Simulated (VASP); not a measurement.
Calculation: PBE GGA, VASP's PBE PAW potentials (set 64) (plane waves; VASP).

A VASP calculation is set up with these files.

INCAR:
```
! general
SYSTEM  = KI
PREC    = Accurate
ENCUT   = 500   ! plane-wave cut-off (eV)
LREAL   = F   ! projection in real space or not
LASPH   = T   ! aspherical one-centre terms

! electronic loop
EDIFF   = 1E-6
NELM    = 100   ! most electronic steps
ALGO    = Normal   ! blocked Davidson
LMAXMIX = 4

! smearing
ISMEAR  = 0   ! Gaussian
SIGMA   = 0.05   ! width (eV)

! functional
GGA     = PE   ! PBE

! ions
IBRION  = 2   ! conjugate gradients
NSW     = 40
ISIF    = 3   ! ions, shape and volume
EDIFFG  = -0.02   ! ionic stop
PSTRESS = 100   ! kbar

! output
LWAVE   = F
LCHARG  = F
```

POSCAR:
```
KI
1.0
  0.0000000000   3.1672919467   3.1672919467
  3.1672919467   0.0000000000   3.1672919467
  3.1672919467   3.1672919467   0.0000000000
K I
1 1
direct
  0.0000000000   0.0000000000   0.0000000000
  0.5000000000   0.5000000000   0.5000000000
```

File KPOINTS:
```
Automatic
0
gamma
 7 7 7
```

POTCAR, in this order: K_sv I (PBE.64 set). Program: vasp_std.

The resulting files:

**OSZICAR**
```
       N       E                     dE             d eps       ncg     rms          rms(c)
DAV:   1     0.930784230343E+02    0.93078E+02   -0.68684E+03   480   0.114E+03
DAV:   2     0.457477705226E+00   -0.92621E+02   -0.87757E+02   556   0.258E+02
DAV:   3    -0.472019107266E+01   -0.51777E+01   -0.51508E+01   636   0.565E+01
DAV:   4    -0.498442987193E+01   -0.26424E+00   -0.26400E+00   796   0.116E+01
DAV:   5    -0.498641932562E+01   -0.19895E-02   -0.19894E-02   636   0.110E+00    0.643E+00
DAV:   6    -0.492792876950E+01    0.58491E-01   -0.83405E-02   584   0.208E+00    0.432E+00
DAV:   7    -0.492797630056E+01   -0.47531E-04   -0.13116E-01   604   0.243E+00    0.695E-01
DAV:   8    -0.492789925547E+01    0.77045E-04   -0.19041E-02   596   0.118E+00    0.156E-01
DAV:   9    -0.492808445967E+01   -0.18520E-03   -0.70359E-04   624   0.204E-01    0.926E-02
DAV:  10    -0.492826863311E+01   -0.18417E-03   -0.20955E-04   568   0.102E-01    0.640E-02
DAV:  11    -0.492827639549E+01   -0.77624E-05   -0.19420E-05   616   0.403E-02    0.117E-02
DAV:  12    -0.492827621313E+01    0.18236E-06   -0.19803E-06   544   0.140E-02
   1 F= -.96199317E+00 E0= -.96199317E+00  d E =-.961993E+00
```

**OUTCAR**
```
------------------------ aborting loop because EDIFF is reached ----------------------------------------
  FORCE on cell =-STRESS in cart. coord.  units (eV):
  Direction    XX          YY          ZZ          XY          YZ          ZX
  --------------------------------------------------------------------------------------
  Total        3.9695942      3.9695942      3.9695942      0.0000000     -0.0000000      0.0000000
  in kB      100.0834830    100.0834830    100.0834830      0.0000000     -0.0000000      0.0000000
  external PRESSURE =       0.0834830 kB  Pullay stress =     100.0000000 kB
  volume of cell :       63.55
      direct lattice vectors                 reciprocal lattice vectors
     0.000000000  3.167291947  3.167291947    -0.157863566  0.157863566  0.157863566
     3.167291947  0.000000000  3.167291947     0.157863566 -0.157863566  0.157863566
     3.167291947  3.167291947  0.000000000     0.157863566  0.157863566 -0.157863566
  FREE ENERGIE OF THE ION-ELECTRON SYSTEM (eV)
  ---------------------------------------------------
  free  energy   TOTEN  =        -4.9282762131 eV

  energy  without entropy=       -4.9282762131  energy(sigma->0) =       -4.92827621
  enthalpy is  TOTEN    =        -0.9619931736 eV   P V=        3.9662830396

 reached required accuracy - stopping structural energy minimisation
```
(Selected blocks of OUTCAR.)

The compound is KI in the rock salt structure. It was relaxed first under an external pressure of 10 GPa. Real KI has the CsCl structure at this pressure; the symmetric starting cell keeps it in rock salt here.
